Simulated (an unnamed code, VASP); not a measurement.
# Cross-check of GeCl2 between VASP and the unnamed code, part 2 of 2

Aim: how closely do two programs agree when they are given the same cell, functional and k mesh? The cell is generated by rule, not measured, and may not be a known phase. The cell is taken from a series of runs on this material, whose earlier steps may have relaxed, scaled, displaced or heated it; both programs get it as it stands.

VASP 6.6.1 and the unnamed code.

So far. Step 2 (VASP: single point, r2SCAN, pair 1): The run ends at a pressure of 0.90 GPa, with forces up to 0.23 eV/Å. Step 3 (unnamed code: single point, r2SCAN, pair 1): The run ends at a pressure of 1.02 GPa, with forces up to 0.24 eV/Å.

## 5. VASP: single point, r2SCAN, pair 2

Level of this step: r2SCAN; plane waves and PAW (Ge_d, Cl); invented cell (VASP).

With cell and atoms fixed, the geometry can't cause a difference; cores, projectors, grids and the points listed under the comparison can.

INCAR reads:

```
SYSTEM = GeCl2
PREC = Accurate
ENCUT = 550
EDIFF = 1E-06
NELM = 120
ISMEAR = 0
SIGMA = 0.02
LREAL = .FALSE.
ALGO = Normal
METAGGA = R2SCAN
LASPH = .TRUE.
NBANDS = 69
LORBIT = 11
LWAVE = .FALSE.
LCHARG = .FALSE.
ISIF = 2
GGA_COMPAT = .FALSE.
EFERMI = MIDGAP
LMIXTAU = .TRUE.
KPAR = 2
```

POSCAR reads:

```
GeCl2
1.0
    6.3207850091      0.0000000000      0.0000000000
    0.0000000000      6.3207850091      0.0000000000
    0.0000000000      0.0000000000      7.8904741693
Ge Cl
4 8
Direct
    0.9709609938      0.0290390062      0.0000000000
    0.0290390062      0.9709609938      0.5000000000
    0.5000000000      0.5000000000      0.2500000000
    0.5000000000      0.5000000000      0.7500000000
    0.2879529887      0.3093348315      0.0000000000
    0.3093348315      0.2879529887      0.5000000000
    0.6906651685      0.7120470113      0.0000000000
    0.7120470113      0.6906651685      0.5000000000
    0.7986439101      0.2013560899      0.2094447693
    0.7986439101      0.2013560899      0.7905552307
    0.2013560899      0.7986439101      0.2905552307
    0.2013560899      0.7986439101      0.7094447693
```

KPOINTS reads:

```
Automatic mesh
0
Gamma
4 4 4
0 0 0
```

The projector-augmented-wave data sets are Ge_d and Cl (PBE family, release 64).

Run with:

```bash
mpirun -np 2 vasp_std
```

Numbers of over 12 decimals in the logs are rounded to 6 here.

The log of the run:

```text
[banner, memory and clock lines left out]
running    2 mpi-ranks, on    1 nodes
[...]
[... a notice as in an earlier step ...]

 LDA part: xc-table for (None), standard interpolation
 POSCAR, INCAR and KPOINTS ok, starting setup
[...]
entering main loop
       N       E                     dE             d eps       ncg     rms          rms(c)
DAV:   1     0.150045892621E+04    0.15005E+04   -0.49198E+04  3986   0.306E+03
DAV:   2     0.231224347346E+03   -0.12692E+04   -0.11981E+04  2962   0.982E+02
DAV:   3    -0.102138996504E+03   -0.33336E+03   -0.31902E+03  3411   0.249E+02
DAV:   4    -0.134016235386E+03   -0.31877E+02   -0.31297E+02  3492   0.912E+01
[...]
DAV:  20    -0.113274749036E+03   -0.50393E-05   -0.14490E-06  2041   0.925E-03    0.868E-03
DAV:  21    -0.113274755769E+03   -0.67324E-05   -0.55020E-06  2642   0.147E-02    0.247E-03
DAV:  22    -0.113274756088E+03   -0.31894E-06   -0.31984E-07  1702   0.350E-03
   1 F= -.11327476E+03 E0= -.11327476E+03  d E =0.000000E+00
```

From OUTCAR (step 5):

```text
  Total        3.5413229      3.5413229      6.5374972     -1.7113759      0.0000000      0.0000000
  in kB       17.9982788     17.9982788     33.2259158     -8.6978287      0.0000000      0.0000000
  external PRESSURE =      23.0741578 kB  Pullay stress =       0.0000000 kB

 POSITION                                       TOTAL-FORCE (eV/Angst)
 -----------------------------------------------------------------------------------
      6.13724      0.18355      0.00000         0.646439     -0.646439      0.000000
      0.18355      6.13724      3.94524        -0.646439      0.646439      0.000000
      3.16039      3.16039      1.97262        -0.000000      0.000000      0.000000
      3.16039      3.16039      5.91786        -0.000000      0.000000      0.000000
      1.82009      1.95524      0.00000         0.100736      0.235637      0.000000
      1.95524      1.82009      3.94524         0.235637      0.100736      0.000000
      4.36555      4.50070      0.00000        -0.235637     -0.100736      0.000000
      4.50070      4.36555      3.94524        -0.100736     -0.235637      0.000000
      5.04806      1.27273      1.65262        -0.458251      0.458251      0.706929
      5.04806      1.27273      6.23786        -0.458251      0.458251     -0.706929
      1.27273      5.04806      2.29262         0.458251     -0.458251     -0.706929
      1.27273      5.04806      5.59786         0.458251     -0.458251      0.706929
 -----------------------------------------------------------------------------------
    total drift:                               -0.000000     -0.000000     -0.000000

  FREE ENERGIE OF THE ION-ELECTRON SYSTEM (eV)
  ---------------------------------------------------
  free  energy   TOTEN  =      -113.2747560876 eV

  energy  without entropy=     -113.2747560876  energy(sigma->0) =     -113.27475609

[... 2 parts as in an earlier step ...]

[... 1 further part left out ...]
[key lines of the parts left out:]
E-fermi :   2.7410
```

The run ends at a pressure of 2.31 GPa, with forces up to 0.96 eV/Å.

## 6. The unnamed code: single point, r2SCAN, pair 2

The same cell, functional, mesh and smearing now go to the unnamed code, which takes its cutoff from its data sets.

The cell is taken from a series of runs on this material, whose earlier steps may have relaxed, scaled, displaced or heated it; both programs get it as it stands.

input.yaml reads:

```yaml
crystal:
  lattice:
    - [6.3207850091, 0.0, 0.0]
    - [0.0, 6.3207850091, 0.0]
    - [0.0, 0.0, 7.8904741693]
  atoms:
    - { symbol: Ge, position: [-0.0290390062, 0.0290390062, 0.0] }
    - { symbol: Ge, position: [0.0290390062, -0.0290390062, 0.5] }
    - { symbol: Ge, position: [0.5, 0.5, 0.25] }
    - { symbol: Ge, position: [0.5, 0.5, 0.75] }
    - { symbol: Cl, position: [0.2879529887, 0.3093348315, 0.0] }
    - { symbol: Cl, position: [0.3093348315, 0.2879529887, 0.5] }
    - { symbol: Cl, position: [0.6906651685, 0.7120470113, 0.0] }
    - { symbol: Cl, position: [0.7120470113, 0.6906651685, 0.5] }
    - { symbol: Cl, position: [0.7986439101, 0.2013560899, 0.2094447693] }
    - { symbol: Cl, position: [0.7986439101, 0.2013560899, 0.7905552307] }
    - { symbol: Cl, position: [0.2013560899, 0.7986439101, 0.2905552307] }
    - { symbol: Cl, position: [0.2013560899, 0.7986439101, 0.7094447693] }
kpoints:
  mp_grid: { grid: [4, 4, 4] }
hamiltonian:
  xc: r2scan
scf:
  occupations: { method: gaussian, width: 0.02 }
output:
  forces: true
  stress: true
  eigenvalues: true
```

Run with:

```bash
dft run input.yaml --threads 8 --pin off --max-ram 14336MiB --backend cpu --events-out ev --progress --plain --runs-dir out
```

The log of the run:

```text
[...]
Crystal: 12 atoms, lattice volume = 315.243 Å³
Basis set: ecut = 500 eV, 8073 PW (Γ), exchange–correlation on 192×192×240 points (64 copies of the dense FFT grid, shifted against one another)
Bands: 68, of which v1, the nominal top of the filled ones, is band 56 counted from 1 (55 counted from 0)
Symmetry: 8 space group operations
[...]
k-points: 21 of 64
[...]
k-point 0: bands = [... 52 lower, 1.5097, 2.1671, 2.2897, 3.4152, 5.6697, 6.1442, 6.2070, 7.4735, ... 5 higher]
  k-point 1: bands = [... 52 lower, 1.4626, 1.7841, 2.8626, 3.4789, 6.0645, 6.1592, 6.3384, 7.4342, ... 5 higher]
  k-point 2: bands = [... 52 lower, 1.5262, 1.5262, 3.3607, 3.3607, 6.3060, 6.3060, 6.8353, 6.8353, ... 5 higher]
  k-point 20: bands = [... 52 lower, 2.0792, 2.0792, 2.3694, 2.3694, 6.8568, 6.8568, 7.2066, 7.2066, ... 5 higher]
[key lines of the parts left out:]
SCF converged after 8 iterations
Free energy (F): -25889.340146 eV
Fermi energy:    4.541619 eV
P = ⅓ Tr σ = 2.4020 GPa (24.020 kbar)
```

Elapsed: 14 s, on 8 threads of Arm Neoverse N1, shared host; peak memory 2.2 GiB.

The run ends at a pressure of 2.40 GPa, with forces up to 0.96 eV/Å.

## 7. Differences

Both answers:

```tsv
quantity	unnamed code	VASP	difference
pressure (GPa)	2.40	2.31	+0.09
gap on the k mesh (eV)	2.125	2.131	-0.005
```

Forces on 7 of the 12 atoms, those with the largest forces and the largest differences (eV/Å; atoms numbered as in POSCAR):

```tsv
atom	unnamed code x, y, z	VASP x, y, z
Ge1	0.641, -0.641, 0.000	0.646, -0.646, 0.000
Ge2	-0.641, 0.641, 0.000	-0.646, 0.646, 0.000
Cl6	0.235, 0.100, 0.000	0.236, 0.101, 0.000
Cl9	-0.457, 0.457, 0.709	-0.458, 0.458, 0.707
Cl10	-0.457, 0.457, -0.709	-0.458, 0.458, -0.707
Cl11	0.457, -0.457, -0.709	0.458, -0.458, -0.707
Cl12	0.457, -0.457, 0.709	0.458, -0.458, 0.707
```

The forces differ by 2.1 meV/Å r.m.s., which is 0.5 % of the r.m.s. force of 0.395 eV/Å (both taken over all components). A gap on the mesh is an upper bound, since the band edges may lie between its points.

## 8. Summary of results

```
r.m.s. force difference (single point, r2SCAN, pair 1) : 1.5 meV/Å
r.m.s. force difference (single point, r2SCAN, pair 2) : 0.54 % of the r.m.s. force
```

**Reading.** The r.m.s. force difference is 0.54 % of the r.m.s. force (single point, r2SCAN, pair 2), within the 3 % picked in this series as the mark of a large difference. Such differences can come from data sets, numerical settings and the points named under the comparisons, not from the functional's error against experiment.

[Lines on the potential files, build, host, timing and source positions are cut from VASP's logs without a mark.]

[Logs are printed without paths, hosts, clocks, repeated set-up lines and the standing remarks that a program may print on its own settings, such as how far it seeks lower states.]

[Hosts, paths, dates, database ids (printed as entryN), source tags and the programs' standing remarks are cut or masked in the printed files.]

[VASP runs that did not converge can be left out without a line of their own.]
